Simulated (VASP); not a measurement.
```yaml
crystal:
  lattice:
    - [0.00000, 2.97554, 2.97554]
    - [2.97554, 0.00000, 2.97554]
    - [2.97554, 2.97554, 0.00000]
  atoms:
    - { symbol: Pb, position: [0.00000, 0.00000, 0.00000] }
    - { symbol: S, position: [0.50000, 0.50000, 0.50000] }
```

Level of theory: SCAN meta-GGA, VASP's PBE PAW potentials (set 64) (plane waves; VASP). Run with 520 eV cut-off, 8×8×8 Γ-centred mesh, Gaussian smearing of 0.050 eV, potentials Pb_d S.

Question: The job: PbS (rock salt), 2 atoms, SCAN, static run, 520 eV, 8×8×8 Γ-centred mesh. Roughly how much core time does it take on a busy server core?

Answer: About 50 core-seconds (one run on a shared machine, a rough figure). It had 29 irreducible k-points, 14 bands, up to 1433 plane waves and 25 electronic steps.

The compound is PbS in the rock salt structure. It was relaxed first.
